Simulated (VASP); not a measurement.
Input:

```yaml
crystal:
  lattice:
    - [3.79387, 0.00000, 0.00000]
    - [0.00000, 3.79387, 0.00000]
    - [0.00000, 0.00000, 3.79387]
  atoms:
    - { symbol: Cu, position: [0.00000, 0.50000, 0.50000] }
    - { symbol: Cu, position: [0.50000, 0.00000, 0.50000] }
    - { symbol: Cu, position: [0.50000, 0.50000, 0.00000] }
    - { symbol: Au, position: [0.00000, 0.00000, 0.00000] }
```

Computed with PBE GGA, VASP's PBE PAW potentials (set 64) (plane waves; VASP). Numerical set-up: 300 eV cut-off, 9×9×9 Γ-centred mesh, Gaussian smearing of 0.050 eV, potentials Cu Au.

At this cut-off the stress carries a Pulay error, which pulls relaxed volumes low.

Q: Give the stress tensor in GPa (positive for a compressed cell).

A: 
```
-3.08   0.00   0.00
 0.00  -3.08   0.00
 0.00   0.00  -3.08
```
The pressure is its mean diagonal, -3.08 GPa.

The structure is a typed Cu3Au crystal (Pm-3m). The cell was not relaxed at this level.
